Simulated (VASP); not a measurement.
ErO:

```
CELL_PARAMETERS angstrom
2.74429 0.00000 0.00000
0.00000 2.74429 0.00000
0.00000 0.00000 2.74429
ATOMIC_POSITIONS crystal
Er 0.00000 0.00000 0.00000
O 0.50000 0.50000 0.50000
```

The cell comes from a database or a generator and needn't be the stable form of this composition.

Base run:

```yaml
Program: VASP 6.6.1
Functional: PBEsol
Potentials_or_basis: VASP PAW PBE potentials, release 64 (Er, O)
Cutoff: 520 eV
k_mesh: 7 × 7 × 7
Occupations: gaussian, width 0.05 eV
Spin: collinear spin, ferromagnetic start
Starting_moments: "[3.0, 0.0] μB"
Hubbard_terms: Er f U = 2 eV
```

Its results: band gap on the k mesh none (metal or under the smearing width); pressure 38.7 GPa; net moment 2.20 μB per cell; site moments Er +2.22; O +0.02 μB.

Problem. The run is repeated on the same cell with these changes: spin from collinear spin, ferromagnetic start to collinear spin, random start; moments at the start from [3.0, 0.0] to [-0.5, 0.0]. What comes out?

Solution. Band gap on the k mesh none (metal or under the smearing width); pressure 38.1 GPa; net moment -2.20 μB per cell; site moments Er -2.22; O -0.02 μB.

Caveats: the magnetic or orbital state may not be the lowest; the pressure on the cell as given is tens of GPa; the PAW data sets were made with another functional, which shifts forces and pressure a little; spin-orbit coupling is left out, which moves the levels of the heavy elements.

Time and hardware: of two timed runs behind this (PBEsol+U single point; inputs of 2 atoms), the shorter needed 17 s of wall time and the longer 30 s, on one MPI rank of Intel Xeon 6975P-C (Granite Rapids). Launch command: `mpirun -np 1 vasp_std > vasp.out`. The hosts were shared with other jobs.
